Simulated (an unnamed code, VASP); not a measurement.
# Cross-check of KScTe2 (CuAu-ordered zincblende type (invented)) between VASP and the unnamed code, part 2 of 2

Aim: how closely do two programs agree when they are given the same cell, functional and k mesh? The cell is generated by rule, not measured, and may not be a known phase. The cell is taken from a series of runs on this material, whose earlier steps may have relaxed, scaled, displaced or heated it; both programs get it as it stands.

VASP 6.6.1 and the unnamed code.

So far: Starting point; VASP: relaxation of cell and atoms, LDA; the unnamed code: relaxation of cell and atoms, LDA; Comparison.

**5. VASP: zone-centre phonons, LDA**

Level of this step: LDA; plane waves and PAW (K_sv, Sc_sv, Te); invented cell (VASP).

Second derivatives magnify differences that forces hide, and they need a tight electronic threshold.

Contents of INCAR:

```
SYSTEM = KScTe2
PREC = Accurate
ENCUT = 500
EDIFF = 1E-08
NELM = 120
ISMEAR = 0
SIGMA = 0.01
LREAL = .FALSE.
ALGO = Normal
GGA = PW92
NBANDS = 22
LASPH = .TRUE.
LORBIT = 11
LWAVE = .FALSE.
LCHARG = .FALSE.
ISIF = 2
IBRION = 8
LEPSILON = .TRUE.
GGA_COMPAT = .FALSE.
EFERMI = MIDGAP
KPAR = 2
```

Contents of POSCAR:

```
KScTe2
1.0
    4.5215102963      0.0000000000      0.0000000000
    0.0000000000      4.5215102963      0.0000000000
    0.0000000000      0.0000000000      7.9754461903
K Sc Te
1 1 2
Direct
    0.0000000000      0.0000000000      0.0000000000
    0.5000000000      0.5000000000      0.5000000000
    0.0000000000      0.5000000000      0.3057831796
    0.5000000000      0.0000000000      0.6942168204
```

Contents of KPOINTS:

```
Automatic mesh
0
Gamma
6 6 4
0 0 0
```

PAW data sets: K_sv, Sc_sv and Te (LDA family, release 64).

Launch:

```
$ mpirun -np 2 vasp_std
```

Numbers of over 12 decimals in the logs are rounded to 6 here.

The program printed:

```text
[banner, memory and clock lines left out]
running    2 mpi-ranks, on    1 nodes
[...]
[... a notice as in an earlier step ...]

 LDA part: xc-table for (Slater(with rela. corr.)+PW92), standard interpolation
 POSCAR, INCAR and KPOINTS ok, starting setup
[...]
entering main loop
       N       E                     dE             d eps       ncg     rms          rms(c)
DAV:   1     0.324824603408E+03    0.32482E+03   -0.12791E+04  1360   0.122E+03
DAV:   2     0.101883075484E+02   -0.31464E+03   -0.30321E+03  1578   0.380E+02
DAV:   3    -0.201291792196E+02   -0.30317E+02   -0.29249E+02  2104   0.116E+02
DAV:   4    -0.214667942293E+02   -0.13376E+01   -0.13339E+01  2226   0.220E+01
[...]
DAV:  15    -0.193618622424E+02   -0.74269E-08   -0.32237E-06  2344   0.151E-02    0.235E-03
DAV:  16    -0.193618622677E+02   -0.25305E-07   -0.16994E-07  1994   0.275E-03    0.148E-03
DAV:  17    -0.193618622705E+02   -0.28317E-08   -0.96933E-08  1954   0.372E-03
   1 F= -.19361862E+02 E0= -.19361862E+02  d E =0.000000E+00
[...]
RMM:  16    -0.530159293197E-01   -0.55995E-08   -0.11914E-08  5341   0.197E-05    0.163E-06
 first order change of Fermi-energy   0.12764E-03
 force on displaced ion       3 direction 2 :   0.000  -1.427  -0.000
 Born effective charge ion    3 direction 2 :   0.000  -0.765   0.000
 Linear response progress:
  Degree of freedom:   7/  7
       N       E                     dE             d eps       ncg     rms          rms(c)
RMM:   1    -0.640650372636E-01   -0.64065E-01    0.51754E-02  4197   0.122E+00
RMM:   2    -0.628096442235E-01    0.12554E-02   -0.64099E-03  3956   0.425E-01    0.170E-01
RMM:   3    -0.628502879617E-01   -0.40644E-04   -0.15965E-03  3739   0.251E-01    0.954E-02
RMM:   4    -0.628665841645E-01   -0.16296E-04   -0.26064E-04  3574   0.126E-01    0.522E-02
[...]
RMM:  13    -0.629636035100E-01   -0.18121E-07   -0.52850E-08  5502   0.205E-04    0.601E-05
RMM:  14    -0.629636144338E-01   -0.10924E-07   -0.34826E-08  5370   0.124E-04    0.504E-05
RMM:  15    -0.629636211762E-01   -0.67424E-08   -0.28019E-08  5079   0.834E-05    0.204E-05
 first order change of Fermi-energy   0.22263E-01
 force on displaced ion       3 direction 3 :   0.000   0.000  -5.705
 Born effective charge ion    3 direction 3 :   0.000   0.000  -1.388
 Born effective charges drift removed
 Linear response finished
```

From OUTCAR (step 5):

```text
  Total        0.0946849      0.0946849      0.1156145      0.0000000      0.0000000      0.0000000
  in kB        0.9303991      0.9303991      1.1360592      0.0000000      0.0000000      0.0000000
  external PRESSURE =       0.9989525 kB  Pullay stress =       0.0000000 kB

 POSITION                                       TOTAL-FORCE (eV/Angst)
 -----------------------------------------------------------------------------------
      0.00000      0.00000      0.00000         0.000000     -0.000000      0.000000
      2.26076      2.26076      3.98772         0.000000     -0.000000      0.000000
      0.00000      2.26076      2.43876         0.000000      0.000000     -0.012420
      2.26076      0.00000      5.53669         0.000000     -0.000000      0.012420
 -----------------------------------------------------------------------------------
    total drift:                                0.000000      0.000000      0.000000

 MACROSCOPIC STATIC DIELECTRIC TENSOR (including local field effects in DFT)
 ------------------------------------------------------
           5.383667    -0.000000     0.000000
           0.000000     5.383667     0.000000
           0.000000     0.000000     3.980020
 ------------------------------------------------------

 MACROSCOPIC STATIC DIELECTRIC TENSOR IONIC CONTRIBUTION
 ------------------------------------------------------
           3.350997    -0.000000     0.000000
          -0.000000     3.350997    -0.000000
           0.000000    -0.000000     1.438943
 ------------------------------------------------------

[... 1 part as in an earlier step ...]

[... 1 further part left out ...]
```

**6. The unnamed code: zone-centre phonons, LDA**

The same cell, functional (in two slightly different forms) and mesh now go to the unnamed code, which takes its cutoff from its data sets.

The cell is taken from a series of runs on this material, whose earlier steps may have relaxed, scaled, displaced or heated it; both programs get it as it stands.

Contents of input.yaml:

```yaml
crystal:
  lattice:
    - [4.5215102963, 0.0, 0.0]
    - [0.0, 4.5215102963, 0.0]
    - [0.0, 0.0, 7.9754461903]
  atoms:
    - { symbol: K, position: [0.0, 0.0, 0.0] }
    - { symbol: Sc, position: [0.5, 0.5, 0.5] }
    - { symbol: Te, position: [0.0, 0.5, 0.3057831796] }
    - { symbol: Te, position: [0.5, 0.0, 0.6942168204] }
kpoints:
  mp_grid: { grid: [6, 6, 4] }
hamiltonian:
  xc: lda
scf:
  occupations: { method: fixed }
output:
  eigenvalues: true
phonons:
  method: dfpt
  dielectric: true
  rigid_motions: translations
```

Launch:

```
$ dft run input.yaml --threads 2 --pin off --max-ram 5120MiB --backend cpu --events-out ev --progress --plain --runs-dir out
```

The program printed:

```text
[...]
Crystal: 4 atoms, lattice volume = 163.050 Å³
Basis set: ecut = 420 eV, 3195 PW (Γ), exchange–correlation on 64×64×108 points (8 copies of the dense FFT grid, shifted against one another)
Bands: 32, of which v1, the nominal top of the filled ones, is band 26 counted from 1 (25 counted from 0)
Symmetry: 8 space group operations
k-points: 76 of 144 (irreducible under 1 space group operation, time reversal used)
[...]
optical modes at Γ + LO–TO along q̂ = [1.0000, 0.0000, 0.0000]:
      ω (cm⁻¹)  modes    IR ((D/Å)²/amu)
[...]
optical modes at Γ + LO–TO along q̂ = [0.0000, 1.0000, 0.0000]:
      ω (cm⁻¹)  modes    IR ((D/Å)²/amu)
[...]
optical modes at Γ + LO–TO along q̂ = [0.0000, 0.0000, 1.0000]:
      ω (cm⁻¹)  modes    IR ((D/Å)²/amu)
[...]
114.33      1             0.0000
        165.89      1             1.7553
        227.59      2            14.8404
        260.93      1             1.2436
[key lines of the parts left out:]
SCF converged after 10 iterations
Free energy (F): -17243.569085 eV
Fermi energy:    3.820078 eV
```

Elapsed: 3.3 min, on 2 threads of Arm Neoverse V2, shared host; peak memory 1.8 GiB.

**7. Side by side**

What differs besides the data sets and the points named for the pairs above, as far as they apply: fixed occupations in the unnamed code, narrow Gaussian smearing in VASP; VASP's response is taken on the typed mesh, the unnamed code refines its own for the field response alone; the data sets hold 52 valence electrons in the unnamed code (on its default PAW (the set named soft_2) files) and 32 in VASP. Total energies have different zeros and are not compared.

Both answers:

| quantity | unnamed code | VASP | difference |
| --- | --- | --- | --- |
| ε∞ xx | 5.36 | 5.38 | -0.48 % |
| ε∞ yy | 5.36 | 5.38 | -0.48 % |
| ε∞ zz | 3.97 | 3.98 | -0.17 % |
| Born charge of K1 (mean of the diagonal) (e) | 1.15 | 1.16 | 0.00 |
| Born charge of Sc2 (mean of the diagonal) (e) | 2.52 | 2.52 | 0.00 |
| Born charge of Te3 (mean of the diagonal) (e) | -1.84 | -1.84 | 0.00 |
| optical mode 1 to 2 (cm⁻¹) | 28.2 | 27.6 | +0.6 |
| optical mode 3 to 4 (cm⁻¹) | 99.7 | 100.2 | -0.53 % |
| optical mode 5 (cm⁻¹) | 114.3 | 114.6 | -0.21 % |
| optical mode 6 (cm⁻¹) | 145.6 | 147.6 | -1.35 % |
| optical mode 7 to 8 (cm⁻¹) | 227.6 | 228.8 | -0.55 % |
| optical mode 9 (cm⁻¹) | 254.1 | 254.6 | -0.20 % |

Modes are paired by rising frequency, not by their patterns, so a pair may set unlike modes beside each other; they are those without the splitting of longitudinal modes.

**8. Outcome**

```
difference in volume (relaxation of cell and atoms, LDA)                                                          : -0.33 %
r.m.s. difference of the optical zone-centre modes, each program's sorted by frequency (zone-centre phonons, LDA) : 0.98 cm⁻¹
difference in optical mode 6 (zone-centre phonons, LDA)                                                           : -1.3 %
```

The difference in volume is -0.33 % (relaxation of cell and atoms, LDA), within the 1.2 % picked in this series as the mark of a large difference, as far as the stopping tolerances let one tell. The data sets hold unlike numbers of valence electrons (52 in the unnamed code and 32 in VASP), so part of the differences may come from the potentials. Among the rows given in per cent, the largest difference of the zone-centre phonons, LDA pair is in optical mode 6, -1.3 %. How closely two codes agree says nothing of how well the functional describes the real material.

[Lines on the potential files, build, host, timing and source positions are cut from VASP's logs without a mark.]

[Logs are printed without paths, hosts, clocks, repeated set-up lines and the standing remarks that a program may print on its own settings, such as how far it seeks lower states.]

[Hosts, paths, dates, database ids (printed as entryN), source tags and the programs' standing remarks are cut or masked in the printed files.]

[VASP runs that did not converge can be left out without a line of their own.]
